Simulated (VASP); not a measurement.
# TlGa (Fm-3m) in VASP: notebook

One crystal, TlGa, is run at these levels: PBE, LDA, vdW-DF-cx, r2SCAN, TPSS; tasks: relaxation of cell and atoms, single point.

Program: VASP 6.6.1. These are calculated values, not measurements. Logs are shortened: lines on timing, memory, paths and dates and some standing lists are left out, and cuts for length are marked.

### Step 1. Starting point

It takes space group Fm-3m (No. 225, cubic). Conventional cell: a = 6.050 Å, b = 6.050 Å, c = 6.050 Å, α = 90.00°, β = 90.00°, γ = 90.00°. Tl (site symmetry m-3m) is surrounded by 6 Ga at 3.02 Å. Around Ga (site symmetry m-3m) lie 6 Tl at 3.02 Å.

The cell was built by a generator and needn't be a form met in nature.

### Step 2. Relaxation of cell and atoms, PBE

The input, INCAR:

```
ALGO = Normal
EDIFF = 1E-6
EDIFFG = -0.01
ENCUT = 600
GGA = PE
IBRION = 2
ISIF = 3
ISMEAR = 1
LASPH = True
LCHARG = False
LREAL = False
LWAVE = False
NELM = 80
NSW = 60
PREC = Accurate
SIGMA = 0.2
```

The input, KPOINTS:

```
k-points
0
Gamma
  8 8 8
```

The input, POSCAR:

```
TlGa
1.0
    0.0000000000      3.0248848800      3.0248848800
    3.0248848800      0.0000000000      3.0248848800
    3.0248848800      3.0248848800      0.0000000000
Tl Ga
1 1
Direct
    0.0000000000      0.0000000000      0.0000000000
    0.5000000000      0.5000000000      0.5000000000
```

Potentials or basis: VASP PAW PBE potentials, release 64 (Tl_d, Ga_d).

Run with:

```console
cat potpaw_PBE.64/Tl_d/POTCAR potpaw_PBE.64/Ga_d/POTCAR > POTCAR
mpirun -np 1 vasp_std > vasp.out
```

OUTCAR:

```text
EDIFF = 1E-6
   EDIFFG = -0.01
   ENCUT = 600
   GGA = PE
   IBRION = 2
   ISIF = 3
   ISMEAR = 1
   LASPH = True
   LREAL = False
   NELM = 80
   NSW = 60
   PREC = Accurate

 ion  position               nearest neighbor table
   1  0.000  0.000  0.000-   2 3.02   2 3.02   2 3.02   2 3.02   2 3.02   2 3.02
   2  0.500  0.500  0.500-   1 3.02   1 3.02   1 3.02   1 3.02   1 3.02   1 3.02

  LATTYP: Found a face centered cubic cell.
 ALAT       =     6.0497697600

  Lattice vectors:

 A1 = (   0.0000000000,   3.0248848800,   3.0248848800)
 A2 = (   3.0248848800,   0.0000000000,   3.0248848800)
 A3 = (   3.0248848800,   3.0248848800,   0.0000000000)

Analysis of symmetry for initial positions (statically):
=====================================================================
 Subroutine PRICEL returns:
 Original cell was already a primitive cell.

 Routine SETGRP: Setting up the symmetry group for a
 face centered cubic supercell.

 Subroutine GETGRP returns: Found 48 space group operations
 (whereof 48 operations were pure point group operations)
 out of a pool of 48 trial point group operations.

The static configuration has the point symmetry O_h .

Analysis of symmetry for dynamics (positions and initial velocities):
=====================================================================
 Subroutine PRICEL returns:
 Original cell was already a primitive cell.

 Routine SETGRP: Setting up the symmetry group for a
 face centered cubic supercell.

 Subroutine GETGRP returns: Found 48 space group operations
 (whereof 48 operations were pure point group operations)
 out of a pool of 48 trial point group operations.

The dynamic configuration has the point symmetry O_h .

 Subroutine INISYM returns: Found 48 space group operations
 (whereof 48 operations are pure point group operations),
 and found     1 'primitive' translations

----------------------------------------------------------------------------------------

                                     Primitive cell

  volume of cell :      55.3550

  direct lattice vectors                    reciprocal lattice vectors
     0.000000000  3.024884880  3.024884880    -0.165295547  0.165295547  0.165295547
     3.024884880  0.000000000  3.024884880     0.165295547 -0.165295547  0.165295547
     3.024884880  3.024884880  0.000000000     0.165295547  0.165295547 -0.165295547

  length of vectors
     4.277833222  4.277833222  4.277833222     0.286300285  0.286300285  0.286300285

  position of ions in fractional coordinates (direct lattice)
     0.000000000  0.000000000  0.000000000
     0.500000000  0.500000000  0.500000000

  ion indices of the primitive-cell ions
   primitive index   ion index
                 1           1
                 2           2

----------------------------------------------------------------------------------------

 KPOINTS: k-points

Automatic generation of k-mesh.
 Grid dimensions read from file:
 generate k-points for:    8    8    8

 Generating k-lattice:

  Cartesian coordinates                     Fractional coordinates (reciprocal lattice)
    -0.020661943  0.020661943  0.020661943     0.125000000  0.000000000  0.000000000
     0.020661943 -0.020661943  0.020661943     0.000000000  0.125000000  0.000000000
     0.020661943  0.020661943 -0.020661943     0.000000000  0.000000000  0.125000000

  Length of vectors
     0.035787536  0.035787536  0.035787536

  Shift w.r.t. Gamma in fractional coordinates (k-lattice)
     0.000000000  0.000000000  0.000000000

 Subroutine IBZKPT returns following result:
 ===========================================

 Found     29 irreducible k-points:

 Following reciprocal coordinates:
            Coordinates               Weight
  0.000000  0.000000  0.000000      1.000000
  0.125000  0.000000  0.000000      8.000000
  0.250000  0.000000  0.000000      8.000000
  0.375000  0.000000  0.000000      8.000000
  0.500000  0.000000  0.000000      4.000000
  0.125000  0.125000  0.000000      6.000000
[... 16 lines left out ...]
  0.500000  0.250000  0.125000     48.000000
 -0.375000  0.250000  0.125000     24.000000
 [... further k-points ...]
   k-points           NKPTS =     29   k-points in BZ     NKDIM =     29   number of bands    NBANDS=     17
   number of dos      NEDOS =    301   number of ions     NIONS =      2
   total plane-waves  NPLWV =  46656
   dimension x,y,z NGX =    36 NGY =   36 NGZ =   36
   dimension x,y,z NGXF=    72 NGYF=   72 NGZF=   72
   ions per type =               1   1
   NGX,Y,Z   is equivalent  to a cutoff of  13.99, 13.99, 13.99 a.u.
   NGXF,Y,Z  is equivalent  to a cutoff of  27.98, 27.98, 27.98 a.u.
 SYSTEM =  unknown system
   PREC   = accura    normal or accurate (medium, high low for compatibility)
   ISTART =      0    job   : 0-new  1-cont  2-samecut
   ICHARG =      2    charge: 1-file 2-atom 10-const
   ISPIN  =      1    spin polarized calculation?
   LNONCOLLINEAR =      F non collinear calculations
   LSORBIT =      F    spin-orbit coupling
   LASPH  =      T    aspherical Exc in radial PAW
   ENCUT  =  600.0 eV  44.10 Ry    6.64 a.u.   8.54  8.54  8.54*2*pi/ulx,y,z
   NELM   =     80;   NELMIN=  2; NELMDL= -5     # of ELM steps
   EDIFF  = 0.1E-05   stopping-criterion for ELM
   LREAL  =      F    real-space projection
   EDIFFG = -.1E-01   stopping-criterion for IOM
   NSW    =     60    number of steps for IOM
   IBRION =      2    ionic relax: 0-MD 1-quasi-New 2-CG
   NFREE  =      1    steps in history (QN), initial steepest desc. (CG)
   ISIF   =      3    stress and relaxation
   ISYM   =      2    0-nonsym 1-usesym 2-fastsym
   POTIM  = 0.5000    time-step for ionic-motion
   TEBEG  =    0.0;   TEEND  =   0.0 temperature during run
   PSTRESS=    0.0 pullay stress
   NELECT =      26.0000    total number of electrons
   NUPDOWN=      -1.0000    fix difference up-down
   EMIN   =  10.00;   EMAX   =-10.00  energy-range for DOS
   EFERMI =   0.00;   METHOD = LEGACY
   ISMEAR =     1;   SIGMA  =   0.20  broadening in eV -4-tet -1-fermi 0-gaus
   EFERMI_NEDOS =   21; number of points for ismear=-14 and -15
   IALGO  =     38    algorithm
   IMIX   =      4    mixing-type and parameters
     AMIX     =   0.40;   BMIX     =  1.00
     AMIX_MAG =   1.60;   BMIX_MAG =  1.00
  volume/ion in A,a.u.               =      27.68       186.78
  Fermi-wavevector in a.u.,A,eV,Ry     =   1.272566  2.404802 22.033616  1.619425
  Thomas-Fermi vector in A             =   2.405438
   LORBIT       =      0    0 simple, 1 ext, 2 COOP (PROOUT), +10 PAW based schemes
   GGA     = PE    functional components
   LHFCALC =     F    Hartree Fock is set to
   AEXX    =    0.0000 exact exchange contribution
   IVDW    =     0    specifies the selected vdW correction
   LEPSILON=     F    determine dielectric tensor
   LRPA    =     F    only Hartree local field effects (RPA)
 conjugate gradient relaxation of ions
 non-spin polarized calculation
 Methfessel and Paxton  Order N= 1 SIGMA  =   0.20
  energy-cutoff  :      600.00
  volume of cell :       55.35
 maximum number of plane-waves:      1868
 NGX is ok and might be reduce to    36
   NGX = 17   NGY = 17   NGZ = 17

--------------------------------------- Ionic step        1  -------------------------------------------

 number of electron      26.0000003 magnetization

 Free energy of the ion-electron system (eV)
  ---------------------------------------------------
  ext. energy  EPLUGINS =         0.00000000
  ---------------------------------------------------
  free energy    TOTEN  =        -4.74966852 eV

  energy without entropy =       -4.75123512  energy(sigma->0) =       -4.75019072

------------------------ aborting loop because EDIFF is reached ----------------------------------------

  FORCE on cell =-STRESS in cart. coord.  units (eV):
  Direction    XX          YY          ZZ          XY          YZ          ZX
  --------------------------------------------------------------------------------------
  -------------------------------------------------------------------------------------
  Total       -0.2495743     -0.2495743     -0.2495743      0.0000000      0.0000000      0.0000000
  in kB       -7.2236020     -7.2236020     -7.2236020      0.0000000      0.0000000      0.0000000
  external PRESSURE =      -7.2236020 kB  Pullay stress =       0.0000000 kB

 VOLUME and BASIS-vectors are now :
 -----------------------------------------------------------------------------
  energy-cutoff  :      600.00
  volume of cell :       55.35
      direct lattice vectors                 reciprocal lattice vectors
     0.000000000  3.024884880  3.024884880    -0.165295547  0.165295547  0.165295547
     3.024884880  0.000000000  3.024884880     0.165295547 -0.165295547  0.165295547
     3.024884880  3.024884880  0.000000000     0.165295547  0.165295547 -0.165295547
[... 73 lines left out ...]
 POSITION                                       TOTAL-FORCE (eV/Angst)
 -----------------------------------------------------------------------------------
      0.00000      0.00000      0.00000         0.000000      0.000000      0.000000
      3.00023      3.00023      3.00023        -0.000000     -0.000000     -0.000000
 -----------------------------------------------------------------------------------
    total drift:                                0.000000      0.000000      0.000000

  FREE ENERGIE OF THE ION-ELECTRON SYSTEM (eV)
  ---------------------------------------------------
  free  energy   TOTEN  =        -4.7529237083 eV

  energy  without entropy=       -4.7549199875  energy(sigma->0) =       -4.75358913

--------------------------------------- Ionic step        4  -------------------------------------------

 number of electron      25.9999999 magnetization

 Free energy of the ion-electron system (eV)
  ---------------------------------------------------
  ext. energy  EPLUGINS =         0.00000000
  ---------------------------------------------------
  free energy    TOTEN  =        -4.75292322 eV

  energy without entropy =       -4.75496532  energy(sigma->0) =       -4.75360392

 E-fermi :   4.9348     XC(G=0):  -9.8452

 val. band max:        4.8667353261   @ k =   0.3750   0.2500   0.0000
 cond. band min:       5.0431218586   @ k =   0.5000   0.3750   0.0000
 fundamental gap:      0.1763865325
 Fermi energy:         4.9348283829

 k-point     1 :       0.0000    0.0000    0.0000
  band No.  band energies     occupation
      1     -10.0568      2.00000
      2     -10.0568      2.00000
      3     -10.0136      2.00000
      4     -10.0136      2.00000
      5     -10.0136      2.00000
      6      -6.4973      2.00000
[... 9 lines left out ...]
     16      12.5413      0.00000
     17      12.5413      0.00000
[... 441 lines left out ...]
 k-point    24 :      -0.3750    0.2500    0.1250
  band No.  band energies     occupation
      1     -10.0387      2.00000
      2     -10.0281      2.00000
      3     -10.0039      2.00000
      4     -10.0002      2.00000
      5      -9.9935      2.00000
      6      -6.6554      2.00000
[... 9 lines left out ...]
     16       8.8811     -0.00000
     17      12.4860      0.00000

 [... further k-points ...]

------------------------ aborting loop because EDIFF is reached ----------------------------------------

  FORCE on cell =-STRESS in cart. coord.  units (eV):
  Direction    XX          YY          ZZ          XY          YZ          ZX
  --------------------------------------------------------------------------------------
  -------------------------------------------------------------------------------------
  Total        0.0090761      0.0090761      0.0090761      0.0000000      0.0000000      0.0000000
  in kB        0.2699148      0.2699148      0.2699148      0.0000000      0.0000000      0.0000000
  external PRESSURE =       0.2699148 kB  Pullay stress =       0.0000000 kB

 VOLUME and BASIS-vectors are now :
 -----------------------------------------------------------------------------
  energy-cutoff  :      600.00
  volume of cell :       53.87
      direct lattice vectors                 reciprocal lattice vectors
     0.000000000  2.997679124  2.997679124    -0.166795704  0.166795704  0.166795704
     2.997679124  0.000000000  2.997679124     0.166795704 -0.166795704  0.166795704
     2.997679124  2.997679124  0.000000000     0.166795704  0.166795704 -0.166795704

 POSITION                                       TOTAL-FORCE (eV/Angst)
 -----------------------------------------------------------------------------------
      2.99768      2.99768      0.00000         0.000000      0.000000      0.000000
      2.99768      2.99768      2.99768        -0.000000     -0.000000     -0.000000
 -----------------------------------------------------------------------------------
    total drift:                                0.000000      0.000000      0.000000

  FREE ENERGIE OF THE ION-ELECTRON SYSTEM (eV)
  ---------------------------------------------------
  free  energy   TOTEN  =        -4.7529232179 eV

  energy  without entropy=       -4.7549653250  energy(sigma->0) =       -4.75360392

 reached required accuracy - stopping structural energy minimisation
```

It took 39 s on 1 thread of Intel Xeon 6975P-C (Granite Rapids), shared host; peak memory 0.22 GiB.

What came out:

```yaml
Free_energy: -4.7529 eV
Relaxed_volume: 26.94 Å³/atom
Relaxed_cell: a = 4.239 Å, b = 4.239 Å, c = 4.239 Å, α = 60.00°, β = 60.00°, γ = 60.00°
Space_group_after_relaxing_to_0.05_Å: Fm-3m (No. 225)
Energy_gained_by_relaxing: 1.6 meV/atom
Ionic_steps: 4
Pressure_after_relaxing: 0.0 GPa
Band_gap_on_the_k_mesh: none (metal or under the smearing width)
```

Step by step:
| step | energy change (eV) | largest force (eV/Å) | pressure (GPa) | volume (Å³) |
| --- | --- | --- | --- | --- |
| 1 | 0.0000 | 0.0000 | -0.72 | 55.35 |
| 2 | -0.0030 | 0.0000 | -0.21 | 54.36 |
| 3 | -0.0033 | 0.0000 | -0.06 | 54.01 |
| 4 | -0.0033 | 0.0000 | 0.03 | 53.87 |

Final structure:
```
Tl Ga
1.0
     0.00000    2.99768    2.99768
     2.99768    0.00000    2.99768
     2.99768    2.99768    0.00000
Tl Ga
1 1
Direct
  0.00000 0.00000 0.00000
  0.50000 0.50000 0.50000
```

Spin-orbit coupling is left out, which matters for the levels of Tl.

### Step 3. Relaxation of cell and atoms, LDA

The input, INCAR:

```
PREC = Accurate ; ENCUT = 600
EDIFF = 1E-7 ; ISMEAR = 1
SIGMA = 0.2 ; LREAL = F
LASPH = T ; NELM = 80
ALGO = Normal ; ISIF = 3
LWAVE = F ; LCHARG = F
IBRION = 2 ; NSW = 40
EDIFFG = -0.005
```

The input, KPOINTS:

```
Automatic mesh
0
Gamma
  8 8 8
```

POSCAR is that of step 2.

Potentials or basis: VASP PAW LDA potentials, release 64 (Tl_d, Ga_d).

Run with:

```console
cat potpaw_LDA.64/Tl_d/POTCAR potpaw_LDA.64/Ga_d/POTCAR > POTCAR
mpirun -np 1 vasp_std > vasp.out
```

Run time: 52 s. Hardware: 1 thread of Intel Xeon 6975P-C (Granite Rapids), shared host; peak memory 0.19 GiB.

The run converged. Its results:

```
Free energy                            : -6.1731 eV
Relaxed volume                         : 23.66 Å³/atom
Relaxed cell                           : a = 4.060 Å, b = 4.060 Å, c = 4.060 Å, α = 60.00°, β = 60.00°, γ = 60.00°
Space group after relaxing (to 0.05 Å) : Fm-3m (No. 225)
Energy gained by relaxing              : 68.9 meV/atom
Ionic steps                            : 6
Pressure after relaxing                : 0.0 GPa
Band gap on the k mesh                 : none (metal or under the smearing width)
```

Step by step:
| step | energy change (eV) | largest force (eV/Å) | pressure (GPa) | volume (Å³) |
| --- | --- | --- | --- | --- |
| 1 | 0.0000 | 0.0000 | -4.76 | 55.35 |
| 2 | -0.1305 | 0.0000 | -1.37 | 49.02 |
| 3 | -0.1376 | 0.0000 | -0.15 | 47.56 |
| 4 | -0.1377 | 0.0000 | -0.05 | 47.38 |
| 5 | -0.1377 | 0.0000 | 0.08 | 47.23 |
| 6 | -0.1377 | 0.0000 | 0.03 | 47.32 |

Final structure:
```cif
data_structure
_symmetry_space_group_name_H-M 'P 1'
_symmetry_Int_Tables_number 1
_cell_length_a 4.0599
_cell_length_b 4.0599
_cell_length_c 4.0599
_cell_angle_alpha 60.000
_cell_angle_beta 60.000
_cell_angle_gamma 60.000
_cell_volume 47.32
loop_
_atom_site_label
_atom_site_type_symbol
_atom_site_fract_x
_atom_site_fract_y
_atom_site_fract_z
_atom_site_occupancy
Tl1 Tl 0.00000 0.00000 0.00000 1
Ga1 Ga 0.50000 0.50000 0.50000 1
```

Levels at points of the mesh, in eV from the Fermi level:
```csv
k point,band 11,band 12,band 13,band 14,band 15,band 16
"(0.00, 0.00, 0.00)",-10.66,2.00,2.18,2.18,2.18,8.23
"(0.50, 0.00, 0.00)",-7.16,-6.83,3.49,3.49,3.64,3.64
"(0.50, 0.50, 0.00)",-6.43,-3.87,-2.31,-0.76,-0.76,4.81
```

### Step 4. Single point, vdW-DF-cx, spin-orbit coupling, no magnetisation

The input, INCAR:

```
SYSTEM = TlGa
PREC = Accurate
ENCUT = 500
EDIFF = 1E-6
ISMEAR = 0
SIGMA = 0.01
LREAL = .FALSE.
LASPH = .TRUE.
NELM = 100
ALGO = All
ISIF = 2
LWAVE = .FALSE.
LCHARG = .FALSE.
LNONCOLLINEAR = .TRUE.
MAGMOM = 0 0 0 0 0 0
LORBIT = 11
LSORBIT = .TRUE.
GGA_COMPAT = .FALSE.
GGA = CX
LUSE_VDW = .TRUE.
AGGAC = 0.0
NBANDS = 7
NELMIN = 4
```

The input, KPOINTS:

```
Automatic mesh
0
G
  6 6 6
  0 0 0
```

POSCAR is that of step 3.

Potentials or basis: VASP PAW PBE potentials, release 64 (Tl, Ga).

Run with:

```console
cat potpaw_PBE.64/Tl/POTCAR potpaw_PBE.64/Ga/POTCAR > POTCAR
mpirun -np 1 vasp_ncl > vasp.out
```

Run time: 2.6 min. Hardware: 1 thread of Intel Xeon 6975P-C (Granite Rapids), shared host; peak memory 0.57 GiB.

Results (log left out):

```
Free energy                                           : -1.2595 eV
Pressure                                              : -1.2 GPa
Valence electrons inside the program's atomic spheres : Tl 2.56; Ga 1.99
```

Caveat: the PAW data sets were made with another functional, which shifts forces and pressure a little.

### Step 5. Relaxation of cell and atoms, r2SCAN

The input, INCAR:

```
SYSTEM = TlGa
  ALGO = Normal
  EDIFF = 1E-7
  EDIFFG = -0.02
  ENCUT = 600
  IBRION = 2
  ISIF = 3
  ISMEAR = 1
  LASPH = .True.
  LCHARG = .False.
  LMIXTAU = .True.
  LREAL = .False.
  LWAVE = .False.
  METAGGA = R2SCAN
  NELM = 60
  NSW = 60
  PREC = Accurate
  SIGMA = 0.1
```

The input, KPOINTS:

```
k-points
0
Gamma
  8 8 8
  0 0 0
```

POSCAR is that of step 4.

Potentials or basis: VASP PAW PBE potentials, release 64 (Tl_d, Ga_d).

Run with:

```console
cat potpaw_PBE.64/Tl_d/POTCAR potpaw_PBE.64/Ga_d/POTCAR > POTCAR
mpirun -np 1 vasp_std > vasp.out
```

Run time: 4.7 min. Hardware: 1 thread of Intel Xeon Platinum 8375C at 2.90GHz (Ice Lake), shared host; peak memory 0.24 GiB.

The run converged. Its results:

* Free energy: -64.1576 eV
* Relaxed volume: 25.45 Å³/atom
* Relaxed cell: a = 4.160 Å, b = 4.160 Å, c = 4.160 Å, α = 60.00°, β = 60.00°, γ = 60.00°
* Space group after relaxing (to 0.05 Å): Fm-3m (No. 225)
* Energy gained by relaxing: 19.5 meV/atom
* Ionic steps: 3
* Pressure after relaxing: 0.0 GPa
* Band gap on the k mesh: none (metal or under the smearing width)

Step by step:
| step | energy change (eV) | largest force (eV/Å) | pressure (GPa) | volume (Å³) |
| --- | --- | --- | --- | --- |
| 1 | 0.0000 | 0.0000 | -2.56 | 55.35 |
| 2 | -0.0368 | 0.0000 | -0.71 | 51.89 |
| 3 | -0.0391 | 0.0000 | -0.01 | 50.91 |

Final structure:
```yaml
crystal:
  lattice:
    - [0.00000, 2.94159, 2.94159]
    - [2.94159, 0.00000, 2.94159]
    - [2.94159, 2.94159, 0.00000]
  atoms:
    - { symbol: Tl, position: [0.00000, 0.00000, 0.00000] }
    - { symbol: Ga, position: [0.50000, 0.50000, 0.50000] }
```

Levels at points of the mesh, in eV from the Fermi level:
```csv
k point,band 11,band 12,band 13,band 14,band 15,band 16
"(0.00, 0.00, 0.00)",-10.62,1.60,2.10,2.10,2.10,8.31
"(0.50, 0.00, 0.00)",-7.23,-6.86,3.36,3.36,3.65,3.65
"(0.50, 0.50, 0.00)",-6.62,-3.68,-2.62,-0.72,-0.72,5.06
```

Caveat: the PAW data sets were made with another functional, which shifts forces and pressure a little. Spin-orbit coupling is left out, which matters for the levels of Tl.

[end of part 1 of 2]
